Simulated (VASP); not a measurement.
A convergence study with VASP on ZnS (zinc blende): a few settings are varied, all else stays as given below, so the limit is that of these other settings. The cell's lengths are 1 % over those of the tabulated start and one atom is moved, so it is off equilibrium.

```xyz
2
Lattice="0.0000 2.7321 2.7321 2.7321 0.0000 2.7321 2.7321 2.7321 0.0000" Properties=species:S:1:pos:R:3 pbc="T T T"
Zn     0.0000     0.0000     0.0000
S      1.4266     1.3660     1.3660
```

Method: PBE GGA, VASP's PBE PAW potentials (set 64) (plane waves; VASP). The last row used: ADDGRID = .TRUE., 500 eV cut-off, 9×9×9 Γ-centred mesh, Gaussian smearing of 0.050 eV, potentials Zn S.

Gaps are read on the run's mesh, which can miss a band edge.

| setting | E (eV/atom) | pressure (GPa) | gap on the mesh (eV) | plane waves |
|---|---|---|---|---|
| ADDGRID = unset, ENCUT = 200, PREC = Low | -3.1884 | -36.72 | 1.959 | 275 |
| ADDGRID = unset, ENCUT = 200, PREC = Normal | -3.1855 | -36.69 | 1.958 | 275 |
| ADDGRID = .TRUE., ENCUT = 200, PREC = Normal | ? | ? | 1.958 | 275 |
| ADDGRID = .TRUE., ENCUT = 200, PREC = Accurate | -3.1824 | -36.82 | 1.957 | 275 |
| ADDGRID = unset, ENCUT = 300, PREC = Low | -3.4245 | -0.63 | 1.921 | 531 |
| ADDGRID = unset, ENCUT = 300, PREC = Normal | -3.4204 | -0.68 | 1.920 | 531 |
| ADDGRID = .TRUE., ENCUT = 300, PREC = Normal | -3.4202 | -0.70 | 1.920 | 531 |
| ADDGRID = .TRUE., ENCUT = 300, PREC = Accurate | -3.4195 | -0.74 | 1.919 | 531 |
| ADDGRID = unset, ENCUT = 400, PREC = Low | -3.4250 | -0.66 | 1.925 | 751 |
| ADDGRID = unset, ENCUT = 400, PREC = Normal | -3.4206 | -0.75 | 1.924 | 751 |
| ADDGRID = .TRUE., ENCUT = 400, PREC = Normal | -3.4205 | ? | 1.924 | 751 |
| ADDGRID = .TRUE., ENCUT = 400, PREC = Accurate | -3.4205 | -0.74 | 1.924 | 751 |
| ADDGRID = unset, ENCUT = 500, PREC = Low | -3.4257 | -0.44 | 1.927 | 1049 |
| ADDGRID = unset, ENCUT = 500, PREC = Normal | -3.4211 | -0.52 | 1.925 | 1049 |
| ADDGRID = .TRUE., ENCUT = 500, PREC = Normal | -3.4211 | -0.53 | 1.925 | 1049 |
| ADDGRID = .TRUE., ENCUT = 500, PREC = Accurate | -3.4211 | -0.53 | 1.925 | 1049 |

Question: Fill in the missing entries.

Answer: 
- ADDGRID = .TRUE., ENCUT = 200, PREC = Normal, E (eV/atom): -3.1849
- ADDGRID = .TRUE., ENCUT = 200, PREC = Normal, pressure (GPa): -36.76
- ADDGRID = .TRUE., ENCUT = 400, PREC = Normal, pressure (GPa): -0.73

Left out are rungs that failed or repeat a setting and relaxations that didn't move; long series are thinned to 24 rows.

The compound is ZnS in the zinc blende structure. The cell was not relaxed at this level, it is distorted from the ideal structure.
